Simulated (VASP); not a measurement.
# SiCF2 in VASP: a series of runs, part 2 of 2

VASP 6.6.1. Earlier steps stand in the parts before.

### 4 Single point, PBE+D3(BJ) (the lower layer alone in the bilayer's cell)

Input file INCAR:

```
PREC = Accurate
ENCUT = 520
EDIFF = 1E-7
ISMEAR = 0
SIGMA = 0.05
LREAL = False
LASPH = True
NELM = 100
ALGO = Normal
ISIF = 2
LWAVE = False
LCHARG = False
LDIPOL = True
IDIPOL = 3
DIPOL = 0.5 0.5 0.257
GGA = PE
IVDW = 12
NBANDS = 19
```

Input file KPOINTS:

```
Automatic mesh
0
Gamma
  9 9 1
```

Input file POSCAR:

```
SiCF2
1.0
    3.1533814347      0.0000000000      0.0000000000
   -1.5766907174      2.7309084303      0.0000000000
    0.0000000000      0.0000000000     24.7119003264
C Si F
1 1 2
Direct
    0.3333333333      0.6666666667      0.2699915128
    0.6666666667      0.3333333333      0.2469162972
    0.3333333333      0.6666666667      0.3280180826
    0.6666666667      0.3333333333      0.1820985007
```

Potentials or basis: VASP PAW PBE potentials, release 64 (C, Si, F).

Command:

```console
$ cat potpaw_PBE.64/C/POTCAR potpaw_PBE.64/Si/POTCAR potpaw_PBE.64/F/POTCAR > POTCAR
$ mpirun -np 1 vasp_std > vasp.out
```

OUTCAR:

```text
PREC = Accurate
   ENCUT = 520
   EDIFF = 1E-7
   ISMEAR = 0
   LREAL = False
   LASPH = True
   NELM = 100
   ISIF = 2
   GGA = PE
   IVDW = 12
 IVDW          = 12

 ion  position               nearest neighbor table
   1  0.333  0.667  0.270-   3 1.43   2 1.91   2 1.91   2 1.91
   2  0.667  0.333  0.247-   4 1.60   1 1.91   1 1.91   1 1.91
   3  0.333  0.667  0.328-   1 1.43
   4  0.667  0.333  0.182-   2 1.60

  LATTYP: Found a hexagonal cell.
 ALAT       =     3.1533814347
 C/A-ratio  =     7.8366353193

  Lattice vectors:

 A1 = (   3.1533814347,   0.0000000000,   0.0000000000)
 A2 = (  -1.5766907174,   2.7309084303,   0.0000000000)
 A3 = (   0.0000000000,   0.0000000000,  24.7119003264)

Analysis of symmetry for initial positions (statically):
=====================================================================
 Subroutine PRICEL returns:
 Original cell was already a primitive cell.

 Routine SETGRP: Setting up the symmetry group for a
 hexagonal supercell.

 Subroutine GETGRP returns: Found  6 space group operations
 (whereof  6 operations were pure point group operations)
 out of a pool of 24 trial point group operations.

[... 164 lines left out ...]
 Fermi energy:        -5.1112385824

 k-point     1 :       0.0000    0.0000    0.0000
  band No.  band energies     occupation
      1     -29.5798      2.00000
      2     -29.4050      2.00000
      3     -18.3636      2.00000
      4     -12.7723      2.00000
      5     -10.7986      2.00000
      6      -9.7193      2.00000
[... 241 lines left out ...]
      6     -11.5787      2.00000
[... 11 lines left out ...]
     18       7.6367      0.00000
     19       7.8077      0.00000

------------------------ aborting loop because EDIFF is reached ----------------------------------------

 vacuum level on the upper side and lower side of the slab       (xc-potential included)        -0.134        -0.039

 Edisp (eV)   -0.36810

 E8    (eV) :    -0.1324

  FORCE on cell =-STRESS in cart. coord.  units (eV):
  Direction    XX          YY          ZZ          XY          YZ          ZX
  --------------------------------------------------------------------------------------
  -------------------------------------------------------------------------------------
  Total      -0.08418    -0.08418     0.67425     0.00000     0.00000     0.00000
  in kB      -0.63374    -0.63374     5.07622     0.00000     0.00000     0.00000
  external pressure =        1.27 kB  Pullay stress =        0.00 kB

 VOLUME and BASIS-vectors are now :
 -----------------------------------------------------------------------------
  energy-cutoff  :      520.00
  volume of cell :      212.81
      direct lattice vectors                 reciprocal lattice vectors
     3.153381435  0.000000000  0.000000000     0.317119898  0.183089259  0.000000000
    -1.576690717  2.730908430  0.000000000     0.000000000  0.366178517  0.000000000
     0.000000000  0.000000000 24.711900326     0.000000000  0.000000000  0.040466333

 POSITION                                       TOTAL-FORCE (eV/Angst)
 -----------------------------------------------------------------------------------
     -0.00000      1.82061      6.67200        -0.000000     -0.000000     -0.267958
      1.57669      0.91030      6.10177        -0.000000      0.000000      0.208601
     -0.00000      1.82061      8.10595         0.000000      0.000000      0.284413
      1.57669      0.91030      4.50000         0.000000     -0.000000     -0.225057
 -----------------------------------------------------------------------------------
    total drift:                               -0.000000     -0.000000     -0.000127

  FREE ENERGIE OF THE ION-ELECTRON SYSTEM (eV)
  ---------------------------------------------------
  free  energy   TOTEN  =       -23.8500421076 eV

  energy  without entropy=      -23.8500421076  energy(sigma->0) =      -23.85004211

 vacuum level on the upper side and lower side of the slab         2.139         2.236
```

Run time: 56 s. Hardware: 1 thread of Intel Xeon Platinum 8488C (Sapphire Rapids), shared host; peak memory 0.33 GiB.

Results:

| Quantity | Value |
| --- | --- |
| Free energy | -23.8500 eV |
| Largest force | 0.284 eV/Å |
| Band gap on the k mesh | 1.93 eV, direct |
| Dispersion energy per atom | -0.092 eV |

Forces in eV/Å, atoms in the order of the input:
```
C    0.000  0.000 -0.268
Si   0.000  0.000  0.209
F    0.000  0.000  0.284
F    0.000  0.000 -0.225
```

### 5 Single point, PBE+D3(BJ)

This run uses another cell than the first one, of 64.61 Å³/atom, 0.938 times its volume.

Input file INCAR:

```
SYSTEM = SiCF2
ALGO = Normal
DIPOL = 0.5 0.5 0.497
EDIFF = 1E-6
ENCUT = 520
GGA = PE
IDIPOL = 3
ISIF = 2
ISMEAR = 0
IVDW = 12
LASPH = .TRUE.
LCHARG = .FALSE.
LDIPOL = .TRUE.
LREAL = .FALSE.
LWAVE = .FALSE.
NBANDS = 19
NELM = 100
PREC = Accurate
SIGMA = 0.1
```

Input file KPOINTS:

```
k-points
0
G
  6 6 1
  0 0 0
```

Input file POSCAR:

```
SiCF2
1.0
    3.0537100000      0.0000000000      0.0000000000
   -1.5268550000      2.6445904358      0.0000000000
    0.0000000000      0.0000000000     32.0000000000
C Si F
1 1 2
Direct
    0.3333333333      0.6666666667      0.5097395833
    0.6666666667      0.3333333333      0.4902604167
    0.3333333333      0.6666666667      0.5513020833
    0.6666666667      0.3333333333      0.4377604167
```

Command:

```console
$ cat potpaw_PBE.64/C/POTCAR potpaw_PBE.64/Si/POTCAR potpaw_PBE.64/F/POTCAR > POTCAR
$ mpirun -np 1 vasp_std > vasp.out
```

It took 62 s on 1 thread of Intel Xeon Platinum 8488C (Sapphire Rapids), shared host; peak memory 0.38 GiB.

Results (log left out):

| Property | Result |
| --- | --- |
| Free energy | -23.4727 eV |
| Largest force | 4.266 eV/Å |
| Band gap on the k mesh | 1.67 eV, direct |
| Dispersion energy per atom | -0.098 eV |

Forces in eV/Å, atoms in the order of the input:
```
C    0.000  0.000 -3.883
Si   0.000  0.000 -2.520
F    0.000  0.000  4.266
F    0.000  0.000  2.137
```

Levels at points of the mesh, in eV from the valence-band top:
| k point | band 9 | band 10 | band 11 | band 12 | band 13 | band 14 |
| --- | --- | --- | --- | --- | --- | --- |
| (0.00, 0.00, 0.00) | -3.45 | 0.00 | 0.00 | 1.67 | 5.82 | 6.38 |
| (0.50, 0.00, 0.00) | -3.80 | -3.68 | -1.17 | 3.56 | 6.09 | 6.75 |

PBE gaps usually lie below the measured ones, often by a third to a half.

### 6 Summary

```csv
cell,k mesh,smearing,gap on the mesh (eV),largest force (eV/Å)
"P3m1, 68.89 Å³/atom",12 × 12 × 1,gaussian 0.02 eV,1.93,0.28
the lower layer alone in the bilayer's cell,9 × 9 × 1,gaussian 0.05 eV,1.93,0.28
"P3m1, 64.61 Å³/atom",6 × 6 × 1,gaussian 0.1 eV,1.67,4.27
```

Alike in all rows: task single point; level PBE+D3(BJ); potentials or basis VASP PAW PBE potentials, release 64 (C, Si, F); no spin polarisation; cutoff (eV) 520.

Total energies depend on the potentials used, so only differences within one code and one set of settings carry meaning.
